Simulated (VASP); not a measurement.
# BaReO3 (Pm-3m) in VASP: single point with PBEsol

Aim: the single point of BaReO3 with PBEsol.

Everything below comes from runs of VASP 6.6.1. Logs are shortened: lines on timing, memory, paths and dates and some standing lists are left out, and cuts for length are marked.

## Step 1: The cell of the first run

The structure is cubic, space group Pm-3m (No. 221). The conventional cell has a = 4.021 Å, b = 4.021 Å, c = 4.021 Å, α = 90.00°, β = 90.00°, γ = 90.00°. Within 3.7 Å of Ba (site symmetry m-3m) lie 12 O at 2.84 Å and 8 Re at 3.48 Å. Within 2.7 Å of Re (site symmetry m-3m) lie 6 O at 2.01 Å. Within 2.7 Å of O (site symmetry 4/mmm) lie 2 Re at 2.01 Å.

## Step 2: Single point, PBEsol

INCAR reads:

```
SYSTEM = BaReO3
PREC = Accurate
ENCUT = 800
EDIFF = 1E-6
ISMEAR = -1
SIGMA = 0.1
LREAL = .FALSE.
LASPH = .TRUE.
NELM = 300
ALGO = All
ISIF = 2
LWAVE = .FALSE.
LCHARG = .FALSE.
GGA = PS
NBANDS = 26
GGA_COMPAT = .FALSE.
ISEARCH = 1
KPAR = 4
```

KPOINTS reads:

```
regular mesh
0
G
  5 5 5
  0 0 0
```

POSCAR reads:

```
BaReO3
1.0
    4.0209068173      0.0000000000      0.0000000000
    0.0000000000      4.0209068173      0.0000000000
    0.0000000000      0.0000000000      4.0209068173
Ba Re O
1 1 3
Direct
    0.0000000000      0.0000000000      0.0000000000
    0.5000000000      0.5000000000      0.5000000000
    0.5000000000      0.5000000000      0.0000000000
    0.0000000000      0.5000000000      0.5000000000
    0.5000000000      0.0000000000      0.5000000000
```

Potentials or basis: VASP PAW PBE potentials, release 64 (Ba_sv, Re, O).

Command:

```sh
$ cat potpaw_PBE.64/Ba_sv/POTCAR potpaw_PBE.64/Re/POTCAR potpaw_PBE.64/O/POTCAR > POTCAR
$ mpirun -np 4 vasp_std > vasp.out
```

OUTCAR:

```text
SYSTEM = BaReO3
   PREC = Accurate
   ENCUT = 800
   EDIFF = 1E-6
   ISMEAR = -1
   LREAL = .FALSE.
   LASPH = .TRUE.
   NELM = 300
   ISIF = 2
   GGA = PS

 ion  position               nearest neighbor table
   1  0.000  0.000  0.000-   3 2.84   4 2.84   5 2.84   4 2.84   5 2.84   3 2.84   4 2.84   4 2.84
                             3 2.84   5 2.84   5 2.84   3 2.84   2 3.48   2 3.48   2 3.48   2 3.48
   2  0.500  0.500  0.500-   3 2.01   4 2.01   5 2.01   3 2.01   5 2.01   4 2.01   1 3.48   1 3.48
                             1 3.48   1 3.48   1 3.48   1 3.48   1 3.48   1 3.48
   3  0.500  0.500  0.000-   2 2.01   2 2.01   1 2.84   1 2.84   1 2.84   1 2.84
   4  0.000  0.500  0.500-   2 2.01   2 2.01   1 2.84   1 2.84   1 2.84   1 2.84
   5  0.500  0.000  0.500-   2 2.01   2 2.01   1 2.84   1 2.84   1 2.84   1 2.84

  LATTYP: Found a simple cubic cell.
 ALAT       =     4.0209068173

  Lattice vectors:

 A1 = (   4.0209068173,   0.0000000000,   0.0000000000)
 A2 = (   0.0000000000,   4.0209068173,   0.0000000000)
 A3 = (   0.0000000000,   0.0000000000,   4.0209068173)

Analysis of symmetry for initial positions (statically):
=====================================================================
 Subroutine PRICEL returns:
 Original cell was already a primitive cell.

 Routine SETGRP: Setting up the symmetry group for a
 simple cubic supercell.

 Subroutine GETGRP returns: Found 48 space group operations
 (whereof 48 operations were pure point group operations)
 out of a pool of 48 trial point group operations.

The static configuration has the point symmetry O_h .

Analysis of symmetry for dynamics (positions and initial velocities):
=====================================================================
 Subroutine PRICEL returns:
 Original cell was already a primitive cell.

 Routine SETGRP: Setting up the symmetry group for a
 simple cubic supercell.

 Subroutine GETGRP returns: Found 48 space group operations
 (whereof 48 operations were pure point group operations)
 out of a pool of 48 trial point group operations.

The dynamic configuration has the point symmetry O_h .

 Subroutine INISYM returns: Found 48 space group operations
 (whereof 48 operations are pure point group operations),
 and found     1 'primitive' translations

----------------------------------------------------------------------------------------

[... 83 lines left out ...]
   EDIFF  = 0.1E-05   stopping-criterion for ELM
   LREAL  =      F    real-space projection
   EDIFFG = 0.1E-04   stopping-criterion for IOM
   NSW    =      0    number of steps for IOM
   IBRION =     -1    ionic relax: 0-MD 1-quasi-New 2-CG
   NFREE  =      0    steps in history (QN), initial steepest desc. (CG)
   ISIF   =      2    stress and relaxation
   ISYM   =      2    0-nonsym 1-usesym 2-fastsym
   POTIM  = 0.5000    time-step for ionic-motion
   TEBEG  =    0.0;   TEEND  =   0.0 temperature during run
   PSTRESS=    0.0 pullay stress
   NELECT =      35.0000    total number of electrons
   NUPDOWN=      -1.0000    fix difference up-down
   EMIN   =  10.00;   EMAX   =-10.00  energy-range for DOS
   EFERMI =   0.00;   METHOD = LEGACY
   ISMEAR =    -1;   SIGMA  =   0.10  broadening in eV -4-tet -1-fermi 0-gaus
   EFERMI_NEDOS =   21; number of points for ismear=-14 and -15
   IALGO  =     58    algorithm
   IMIX   =      4    mixing-type and parameters
     AMIX     =   0.40;   BMIX     =  1.00
     AMIX_MAG =   1.60;   BMIX_MAG =  1.00
  volume/ion in A,a.u.               =      13.00        87.74
  Fermi-wavevector in a.u.,A,eV,Ry     =   1.331804  2.516744 24.132663  1.773701
  Thomas-Fermi vector in A             =   2.460787
   LORBIT       =      0    0 simple, 1 ext, 2 COOP (PROOUT), +10 PAW based schemes
   GGA     = PS    functional components
   LHFCALC =     F    Hartree Fock is set to
   AEXX    =    0.0000 exact exchange contribution
   IVDW    =     0    specifies the selected vdW correction
   LEPSILON=     F    determine dielectric tensor
   LRPA    =     F    only Hartree local field effects (RPA)
 non-spin polarized calculation
  energy-cutoff  :      800.00
  volume of cell :       65.01
 maximum number of plane-waves:      3354
 NGX is ok and might be reduce to    40
   NGX = 19   NGY = 19   NGZ = 19

 number of electron      35.0000008 magnetization

 Free energy of the ion-electron system (eV)
  ---------------------------------------------------
  ext. energy  EPLUGINS =         0.00000000
  ---------------------------------------------------
  free energy    TOTEN  =       -41.38164319 eV

  energy without entropy =      -41.24787032  energy(sigma->0) =      -41.31475676

 E-fermi :   6.2711     XC(G=0): -11.7671

 val. band max:        6.2259506789   @ k =   0.4000   0.2000   0.0000
 cond. band min:       6.2756194619   @ k =   0.4000   0.4000   0.0000
 fundamental gap:      0.0496687831
 Fermi energy:         6.2710889549

 k-point     1 :       0.0000    0.0000    0.0000
  band No.  band energies     occupation
      1     -21.6819      2.00000
      2     -14.4096      2.00000
      3     -13.7309      2.00000
      4     -13.7309      2.00000
      5      -6.8749      2.00000
      6      -6.8749      2.00000
[... 279 lines left out ...]
     25      12.7941      0.00000
     26      12.8006      0.00000

------------------------ aborting loop because EDIFF is reached ----------------------------------------

  FORCE on cell =-STRESS in cart. coord.  units (eV):
  Direction    XX          YY          ZZ          XY          YZ          ZX
  --------------------------------------------------------------------------------------
  -------------------------------------------------------------------------------------
  Total       -0.1090626     -0.1090626     -0.1090626     -0.0000000     -0.0000000     -0.0000000
  in kB       -2.6879071     -2.6879071     -2.6879071     -0.0000000     -0.0000000     -0.0000000
  external PRESSURE =      -2.6879071 kB  Pullay stress =       0.0000000 kB

 VOLUME and BASIS-vectors are now :
 -----------------------------------------------------------------------------
  energy-cutoff  :      800.00
  volume of cell :       65.01
      direct lattice vectors                 reciprocal lattice vectors
     4.020906817  0.000000000  0.000000000     0.248700118  0.000000000  0.000000000
     0.000000000  4.020906817  0.000000000     0.000000000  0.248700118  0.000000000
     0.000000000  0.000000000  4.020906817     0.000000000  0.000000000  0.248700118

 POSITION                                       TOTAL-FORCE (eV/Angst)
 -----------------------------------------------------------------------------------
      0.00000      0.00000      0.00000         0.000000      0.000000      0.000000
      2.01045      2.01045      2.01045         0.000000      0.000000      0.000000
      2.01045      2.01045      0.00000         0.000000      0.000000      0.000000
      0.00000      2.01045      2.01045         0.000000      0.000000      0.000000
      2.01045      0.00000      2.01045         0.000000      0.000000      0.000000
 -----------------------------------------------------------------------------------
    total drift:                                0.000000     -0.000000     -0.000000

  FREE ENERGIE OF THE ION-ELECTRON SYSTEM (eV)
  ---------------------------------------------------
  free  energy   TOTEN  =       -41.3816431934 eV

  energy  without entropy=      -41.2478734515  energy(sigma->0) =      -41.31475832
```

Run time: 1.9 min. Hardware: 4 MPI ranks of Intel Xeon Platinum 8259CL at 2.50GHz (Skylake/Cascade Lake), shared host; peak memory 0.27 GiB.

What came out:

- Free energy: -41.3816 eV
- Pressure: -0.3 GPa
- Band gap on the k mesh: zero (an odd number of electrons rules out a gap without spin polarisation)

Levels at points of the mesh, in eV from the Fermi level:
| k point | band 16 | band 17 | band 18 | band 19 | band 20 | band 21 |
| --- | --- | --- | --- | --- | --- | --- |
| (0.00, 0.00, 0.00) | -3.80 | -2.68 | -2.68 | -2.68 | 1.09 | 1.09 |

Caveat: the PAW data sets were made with another functional, which shifts forces and pressure a little; spin-orbit coupling is left out, which moves the levels of the heavy elements; an odd number of electrons without spin polarisation forces a metal; a magnetic or distorted state may lie lower.

The gap in the log of VASP goes by the Fermi energy; the results here count the filled bands.